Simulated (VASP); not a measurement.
# LaAs (F-43m) in VASP: notebook

LaAs is run at these levels: PBE; tasks: single point, relaxation of cell and atoms.

All numbers are computed with VASP 6.6.1; they aren't measurements. Logs are shortened: lines on timing, memory, paths and dates and some standing lists are left out, and cuts for length are marked.

### Step 1. The cell of the first run

It takes space group F-43m (No. 216, cubic). Conventional cell: a = 6.809 Å, b = 6.809 Å, c = 6.809 Å, α = 90.00°, β = 90.00°, γ = 90.00°. La (site symmetry -43m) has 4 As at 2.95 Å within 3.9 Å. As (site symmetry -43m) has 4 La at 2.95 Å within 3.9 Å.

### Step 2. Single point, PBE

Input file INCAR:

```
SYSTEM = LaAs
ALGO = Normal ; EDIFF = 1E-6
ENCUT = 500 ; GGA = PE
GGA_COMPAT = .False. ; ISIF = 2
ISMEAR = 0 ; LASPH = .True.
LCHARG = .True. ; LELF = .True.
LMAXMIX = 6 ; LREAL = .False.
LVHAR = .True. ; LWAVE = .False.
NBANDS = 15 ; NELM = 200
PREC = Accurate ; SIGMA = 0.1
```

Input file KPOINTS:

```
k-points
0
Gamma
  7 7 7
  0 0 0
```

Input file POSCAR:

```
LaAs
1.0
    0.0000000000      3.4042738637      3.4042738637
    3.4042738637      0.0000000000      3.4042738637
    3.4042738637      3.4042738637      0.0000000000
La As
1 1
Direct
    0.0000000000      0.0000000000      0.0000000000
    0.2500000000      0.2500000000      0.2500000000
```

Potentials or basis: VASP PAW PBE potentials, release 64 (La, As).

Command:

```sh
cat potpaw_PBE.64/La/POTCAR potpaw_PBE.64/As/POTCAR > POTCAR
mpirun -np 1 vasp_std > vasp.out
```

OUTCAR:

```text
SYSTEM = LaAs
   EDIFF = 1E-6
   ENCUT = 500
   GGA = PE
   ISIF = 2
   ISMEAR = 0
   LASPH = .True.
   LREAL = .False.
   NELM = 200
   PREC = Accurate

 ion  position               nearest neighbor table
   1  0.000  0.000  0.000-   2 2.95   2 2.95   2 2.95   2 2.95
   2  0.250  0.250  0.250-   1 2.95   1 2.95   1 2.95   1 2.95

  LATTYP: Found a face centered cubic cell.
 ALAT       =     6.8085477274

  Lattice vectors:

 A1 = (   0.0000000000,   3.4042738637,   3.4042738637)
 A2 = (   3.4042738637,   0.0000000000,   3.4042738637)
 A3 = (   3.4042738637,   3.4042738637,   0.0000000000)

Analysis of symmetry for initial positions (statically):
=====================================================================
 Subroutine PRICEL returns:
 Original cell was already a primitive cell.

 Routine SETGRP: Setting up the symmetry group for a
 face centered cubic supercell.

 Subroutine GETGRP returns: Found 24 space group operations
 (whereof 24 operations were pure point group operations)
 out of a pool of 48 trial point group operations.

The static configuration has the point symmetry T_d .

Analysis of symmetry for dynamics (positions and initial velocities):
=====================================================================
 Subroutine PRICEL returns:
 Original cell was already a primitive cell.

 Routine SETGRP: Setting up the symmetry group for a
 face centered cubic supercell.

 Subroutine GETGRP returns: Found 24 space group operations
 (whereof 24 operations were pure point group operations)
 out of a pool of 48 trial point group operations.

The dynamic configuration has the point symmetry T_d .

 Subroutine INISYM returns: Found 24 space group operations
 (whereof 24 operations are pure point group operations),
 and found     1 'primitive' translations

----------------------------------------------------------------------------------------

                                     Primitive cell

  volume of cell :      78.9048

  direct lattice vectors                    reciprocal lattice vectors
     0.000000000  3.404273864  3.404273864    -0.146874200  0.146874200  0.146874200
     3.404273864  0.000000000  3.404273864     0.146874200 -0.146874200  0.146874200
     3.404273864  3.404273864  0.000000000     0.146874200  0.146874200 -0.146874200

  length of vectors
     4.814370268  4.814370268  4.814370268     0.254393577  0.254393577  0.254393577

  position of ions in fractional coordinates (direct lattice)
     0.000000000  0.000000000  0.000000000
     0.250000000  0.250000000  0.250000000

  ion indices of the primitive-cell ions
   primitive index   ion index
                 1           1
                 2           2

----------------------------------------------------------------------------------------

 KPOINTS: k-points

Automatic generation of k-mesh.
 Grid dimensions read from file:
 generate k-points for:    7    7    7

 Generating k-lattice:

  Cartesian coordinates                     Fractional coordinates (reciprocal lattice)
    -0.020982029  0.020982029  0.020982029     0.142857143  0.000000000  0.000000000
     0.020982029 -0.020982029  0.020982029     0.000000000  0.142857143  0.000000000
     0.020982029  0.020982029 -0.020982029     0.000000000  0.000000000  0.142857143

  Length of vectors
     0.036341940  0.036341940  0.036341940

  Shift w.r.t. Gamma in fractional coordinates (k-lattice)
     0.000000000  0.000000000  0.000000000

 Subroutine IBZKPT returns following result:
 ===========================================

 Found     20 irreducible k-points:

 Following reciprocal coordinates:
            Coordinates               Weight
  0.000000  0.000000  0.000000      1.000000
  0.142857  0.000000  0.000000      8.000000
  0.285714  0.000000  0.000000      8.000000
  0.428571  0.000000  0.000000      8.000000
  0.142857  0.142857  0.000000      6.000000
  0.285714  0.142857  0.000000     24.000000
[... 12 lines left out ...]
 -0.428571  0.428571  0.142857     24.000000
 -0.285714  0.428571  0.142857     24.000000
   k-points           NKPTS =     20   k-points in BZ     NKDIM =     20   number of bands    NBANDS=     15
   number of dos      NEDOS =    301   number of ions     NIONS =      2
   total plane-waves  NPLWV =  46656
   dimension x,y,z NGX =    36 NGY =   36 NGZ =   36
   dimension x,y,z NGXF=    72 NGYF=   72 NGZF=   72
   ions per type =               1   1
   NGX,Y,Z   is equivalent  to a cutoff of  12.43, 12.43, 12.43 a.u.
   NGXF,Y,Z  is equivalent  to a cutoff of  24.86, 24.86, 24.86 a.u.
 SYSTEM =  LaAs
   PREC   = accura    normal or accurate (medium, high low for compatibility)
   ISTART =      0    job   : 0-new  1-cont  2-samecut
   ICHARG =      2    charge: 1-file 2-atom 10-const
   ISPIN  =      1    spin polarized calculation?
   LNONCOLLINEAR =      F non collinear calculations
   LSORBIT =      F    spin-orbit coupling
   LASPH  =      T    aspherical Exc in radial PAW
   ENCUT  =  500.0 eV  36.75 Ry    6.06 a.u.   8.78  8.78  8.78*2*pi/ulx,y,z
   NELM   =    200;   NELMIN=  2; NELMDL= -5     # of ELM steps
   EDIFF  = 0.1E-05   stopping-criterion for ELM
   LREAL  =      F    real-space projection
[... 7 lines left out ...]
   TEBEG  =    0.0;   TEEND  =   0.0 temperature during run
   PSTRESS=    0.0 pullay stress
   NELECT =      16.0000    total number of electrons
   NUPDOWN=      -1.0000    fix difference up-down
   EMIN   =  10.00;   EMAX   =-10.00  energy-range for DOS
   EFERMI =   0.00;   METHOD = LEGACY
   ISMEAR =     0;   SIGMA  =   0.10  broadening in eV -4-tet -1-fermi 0-gaus
   EFERMI_NEDOS =   21; number of points for ismear=-14 and -15
   IALGO  =     38    algorithm
   IMIX   =      4    mixing-type and parameters
     AMIX     =   0.40;   BMIX     =  1.00
     AMIX_MAG =   1.60;   BMIX_MAG =  1.00
  volume/ion in A,a.u.               =      39.45       266.24
  Fermi-wavevector in a.u.,A,eV,Ry     =   0.961790  1.817520 12.585938  0.925040
  Thomas-Fermi vector in A             =   2.091193
   LORBIT       =      0    0 simple, 1 ext, 2 COOP (PROOUT), +10 PAW based schemes
   GGA     = PE    functional components
   LHFCALC =     F    Hartree Fock is set to
   AEXX    =    0.0000 exact exchange contribution
   IVDW    =     0    specifies the selected vdW correction
   LEPSILON=     F    determine dielectric tensor
   LRPA    =     F    only Hartree local field effects (RPA)
 non-spin polarized calculation
 Gauss-broadening in eV      SIGMA  =   0.10
  energy-cutoff  :      500.00
  volume of cell :       78.90
 maximum number of plane-waves:      2015
   NGX = 17   NGY = 17   NGZ = 17

 number of electron      15.9999998 magnetization

 Free energy of the ion-electron system (eV)
  ---------------------------------------------------
  ext. energy  EPLUGINS =         0.00000000
  ---------------------------------------------------
  free energy    TOTEN  =       -11.72832719 eV

  energy without entropy =      -11.72832719  energy(sigma->0) =      -11.72832719

 E-fermi :   3.5578     XC(G=0):  -8.0874

 val. band max:        3.1113127279   @ k =  -0.4286   0.4286   0.1429
 cond. band min:       4.6839495358   @ k =  -0.4286   0.4286   0.0000
 fundamental gap:      1.5726368079
 Fermi energy:         3.5578036613

 k-point     1 :       0.0000    0.0000    0.0000
  band No.  band energies     occupation
      1     -28.9169      2.00000
      2     -12.5829      2.00000
      3     -12.5829      2.00000
      4     -12.5829      2.00000
      5      -5.7854      2.00000
      6       2.0585      2.00000
      7       2.0585      2.00000
      8       2.0585      2.00000
      9       4.7671      0.00000
     10       5.8121      0.00000
     11       5.8121      0.00000
     12       5.8121      0.00000
     13       5.9561      0.00000
     14       5.9561      0.00000
     15       5.9561      0.00000

 k-point     2 :       0.1429    0.0000    0.0000
  band No.  band energies     occupation
      1     -28.9149      2.00000
      2     -12.6327      2.00000
      3     -12.5885      2.00000
      4     -12.5885      2.00000
      5      -5.6884      2.00000
      6       1.9096      2.00000
      7       2.1381      2.00000
      8       2.1381      2.00000
      9       5.1147      0.00000
     10       5.7459      0.00000
     11       5.7459      0.00000
     12       5.7986      0.00000
     13       5.9168      0.00000
     14       5.9168      0.00000
     15       5.9572      0.00000

 k-point     3 :       0.2857    0.0000    0.0000
  band No.  band energies     occupation
      1     -28.9103      2.00000
      2     -12.7403      2.00000
      3     -12.6009      2.00000
      4     -12.6009      2.00000
      5      -5.4823      2.00000
      6       1.8312      2.00000
      7       2.3028      2.00000
      8       2.3028      2.00000
      9       5.4616      0.00000
     10       5.6638      0.00000
     11       5.6638      0.00000
     12       5.7786      0.00000
     13       5.9095      0.00000
     14       5.9095      0.00000
     15       5.9596      0.00000
[... 271 lines left out ...]
 k-point    19 :      -0.4286    0.4286    0.1429
  band No.  band energies     occupation
      1     -28.9030      2.00000
      2     -12.8238      2.00000
      3     -12.6713      2.00000
      4     -12.6503      2.00000
      5      -5.1661      2.00000
      6       1.6422      2.00000
      7       2.7103      2.00000
      8       3.1113      2.00000
      9       4.7641      0.00000
     10       5.6267      0.00000
     11       5.7539      0.00000
     12       5.8232      0.00000
     13       5.8659      0.00000
     14       5.9502      0.00000
     15       6.0311      0.00000

 k-point    20 :      -0.2857    0.4286    0.1429
  band No.  band energies     occupation
      1     -28.9026      2.00000
      2     -12.8161      2.00000
      3     -12.6910      2.00000
      4     -12.6475      2.00000
      5      -5.1524      2.00000
      6       1.9808      2.00000
      7       2.3737      2.00000
      8       3.1075      2.00000
      9       4.6913      0.00000
     10       5.6473      0.00000
     11       5.7406      0.00000
     12       5.8139      0.00000
     13       5.8767      0.00000
     14       5.9380      0.00000
     15       6.0309      0.00000

------------------------ aborting loop because EDIFF is reached ----------------------------------------

  FORCE on cell =-STRESS in cart. coord.  units (eV):
  Direction    XX          YY          ZZ          XY          YZ          ZX
  --------------------------------------------------------------------------------------
  -------------------------------------------------------------------------------------
  Total       -0.0027374     -0.0027374     -0.0027374      0.0000000     -0.0000000      0.0000000
  in kB       -0.0555826     -0.0555826     -0.0555826      0.0000000     -0.0000000      0.0000000
  external PRESSURE =      -0.0555826 kB  Pullay stress =       0.0000000 kB

 VOLUME and BASIS-vectors are now :
 -----------------------------------------------------------------------------
  energy-cutoff  :      500.00
  volume of cell :       78.90
      direct lattice vectors                 reciprocal lattice vectors
     0.000000000  3.404273864  3.404273864    -0.146874200  0.146874200  0.146874200
     3.404273864  0.000000000  3.404273864     0.146874200 -0.146874200  0.146874200
     3.404273864  3.404273864  0.000000000     0.146874200  0.146874200 -0.146874200

 POSITION                                       TOTAL-FORCE (eV/Angst)
 -----------------------------------------------------------------------------------
      0.00000      0.00000      0.00000        -0.000000     -0.000000     -0.000000
      1.70214      1.70214      1.70214         0.000000      0.000000      0.000000
 -----------------------------------------------------------------------------------
    total drift:                                0.000000      0.000000      0.000000

  FREE ENERGIE OF THE ION-ELECTRON SYSTEM (eV)
  ---------------------------------------------------
  free  energy   TOTEN  =       -11.7283271863 eV

  energy  without entropy=      -11.7283271863  energy(sigma->0) =      -11.72832719
```

Run time: 31 s. Hardware: 1 thread of Intel Xeon Platinum 8259CL at 2.50GHz (Skylake/Cascade Lake), shared host; peak memory 0.22 GiB.

What came out:

```yaml
Free_energy: -11.7283 eV
Pressure: 0.0 GPa
Band_gap_on_the_k_mesh: 1.57 eV (least direct gap 1.58 eV)
```

Caveat: spin-orbit coupling is left out, which moves the levels of the heavy elements; an odd mesh through Γ misses points on the zone boundary, where band edges can lie.

### Step 3. Relaxation of cell and atoms, PBE

This run uses another cell than the first one, of 35.45 Å³/atom.

Input file INCAR:

```
  PREC = Accurate
  ENCUT = 500
  EDIFF = 1E-7
  ISMEAR = 0
  SIGMA = 0.1
  LREAL = F
  LASPH = T
  NELM = 200
  ALGO = Normal
  ISIF = 3
  LWAVE = F
  LCHARG = F
  GGA = PE
  IBRION = 2
  NSW = 80
  EDIFFG = -0.01
  GGA_COMPAT = F
  NELMIN = 4
  LMAXMIX = 6
```

Input file KPOINTS:

```
regular mesh
0
Gamma
  7 7 7
```

Input file POSCAR:

```
LaAs
1.0
    0.0000000000      3.2850000000      3.2850000000
    3.2850000000      0.0000000000      3.2850000000
    3.2850000000      3.2850000000      0.0000000000
La As
1 1
Direct
    0.0000000000      0.0000000000      0.0000000000
    0.2500000000      0.2500000000      0.2500000000
```

Potentials or basis: VASP PAW PBE potentials, release 64 (La, As).

Command:

```sh
cat potpaw_PBE.64/La/POTCAR potpaw_PBE.64/As/POTCAR > POTCAR
mpirun -np 1 vasp_std > vasp.out
```

OUTCAR:

```text
PREC = Accurate
   ENCUT = 500
   EDIFF = 1E-7
   ISMEAR = 0
   LREAL = F
   LASPH = T
   NELM = 200
   ISIF = 3
   GGA = PE
   IBRION = 2
   NSW = 80
   EDIFFG = -0.01
   NELMIN = 4

 ion  position               nearest neighbor table
   1  0.000  0.000  0.000-   2 2.84   2 2.84   2 2.84   2 2.84
   2  0.250  0.250  0.250-   1 2.84   1 2.84   1 2.84   1 2.84

  LATTYP: Found a face centered cubic cell.
 ALAT       =     6.5700000000

  Lattice vectors:

 A1 = (   0.0000000000,   3.2850000000,   3.2850000000)
 A2 = (   3.2850000000,   0.0000000000,   3.2850000000)
 A3 = (   3.2850000000,   3.2850000000,   0.0000000000)

Analysis of symmetry for initial positions (statically):
=====================================================================
 Subroutine PRICEL returns:
 Original cell was already a primitive cell.

 Routine SETGRP: Setting up the symmetry group for a
 face centered cubic supercell.

 Subroutine GETGRP returns: Found 24 space group operations
 (whereof 24 operations were pure point group operations)
 out of a pool of 48 trial point group operations.

The static configuration has the point symmetry T_d .

Analysis of symmetry for dynamics (positions and initial velocities):
=====================================================================
 Subroutine PRICEL returns:
 Original cell was already a primitive cell.
[... 144 lines left out ...]

 number of electron      16.0000000 magnetization

 Free energy of the ion-electron system (eV)
  ---------------------------------------------------
  ext. energy  EPLUGINS =         0.00000000
  ---------------------------------------------------
  free energy    TOTEN  =       -11.60178852 eV

  energy without entropy =      -11.60178852  energy(sigma->0) =      -11.60178852

 E-fermi :   4.3847     XC(G=0):  -8.5029

 val. band max:        3.9129148853   @ k =  -0.4286   0.4286   0.1429
 cond. band min:       5.4079012400   @ k =  -0.2857   0.4286   0.1429
 fundamental gap:      1.4949863547
 Fermi energy:         4.3846727067

 k-point     1 :       0.0000    0.0000    0.0000
  band No.  band energies     occupation
      1     -27.8404      2.00000
      2     -11.5508      2.00000
      3     -11.5508      2.00000
      4     -11.5508      2.00000
      5      -5.2217      2.00000
      6       2.6134      2.00000
      7       2.6134      2.00000
      8       2.6134      2.00000
      9       5.6342      0.00000
     10       6.9019      0.00000
     11       6.9019      0.00000
     12       6.9022      0.00000
[... 354 lines left out ...]
--------------------------------------- Ionic step        3  -------------------------------------------

 number of electron      15.9999998 magnetization

 Free energy of the ion-electron system (eV)
  ---------------------------------------------------
  ext. energy  EPLUGINS =         0.00000000
  ---------------------------------------------------
  free energy    TOTEN  =       -11.72743158 eV

  energy without entropy =      -11.72743158  energy(sigma->0) =      -11.72743158

 E-fermi :   3.6507     XC(G=0):  -8.0880

 val. band max:        3.1125040454   @ k =  -0.4286   0.4286   0.1429
 cond. band min:       4.6849548965   @ k =  -0.4286   0.4286   0.0000
 fundamental gap:      1.5724508511
 Fermi energy:         3.6507138521

 k-point     1 :       0.0000    0.0000    0.0000
  band No.  band energies     occupation
      1     -28.9152      2.00000
      2     -12.5821      2.00000
      3     -12.5821      2.00000
      4     -12.5821      2.00000
      5      -5.7844      2.00000
      6       2.0594      2.00000
      7       2.0594      2.00000
      8       2.0594      2.00000
      9       4.7687      0.00000
     10       5.8142      0.00000
     11       5.8142      0.00000
     12       5.8142      0.00000
[... 312 lines left out ...]
  FREE ENERGIE OF THE ION-ELECTRON SYSTEM (eV)
  ---------------------------------------------------
  free  energy   TOTEN  =       -11.7274315800 eV

  energy  without entropy=      -11.7274315800  energy(sigma->0) =      -11.72743158

 reached required accuracy - stopping structural energy minimisation
```

Wall time 86 s (1 thread of Intel Xeon Platinum 8259CL at 2.50GHz (Skylake/Cascade Lake), shared host); peak memory 0.22 GiB.

Results:

```
Free energy                           : -11.7274 eV
Relaxed volume                        : 39.45 Å³/atom
Relaxed cell                          : a = 4.814 Å, b = 4.814 Å, c = 4.814 Å, α = 60.00°, β = 60.00°, γ = 60.00°
Space group after relaxing (to 0.1 Å) : F-43m (No. 216)
Energy gained by relaxing             : 62.8 meV/atom
Ionic steps                           : 3
Pressure after relaxing               : 0.0 GPa
Band gap on the k mesh                : 1.57 eV (least direct gap 1.58 eV)
```

The path:
| step | energy change (eV) | largest force (eV/Å) | pressure (GPa) | volume (Å³) |
| --- | --- | --- | --- | --- |
| 1 | 0.0000 | 0.0000 | 5.50 | 70.90 |
| 2 | -0.0846 | 0.0000 | -2.38 | 84.13 |
| 3 | -0.1256 | 0.0000 | -0.01 | 78.89 |

Final structure:
```yaml
crystal:
  lattice:
    - [0.00000, 3.40410, 3.40410]
    - [3.40410, 0.00000, 3.40410]
    - [3.40410, 3.40410, 0.00000]
  atoms:
    - { symbol: La, position: [0.00000, 0.00000, 0.00000] }
    - { symbol: As, position: [0.25000, 0.25000, 0.25000] }
```

Caveat: spin-orbit coupling is left out, which moves the levels of the heavy elements; an odd mesh through Γ misses points on the zone boundary, where band edges can lie.
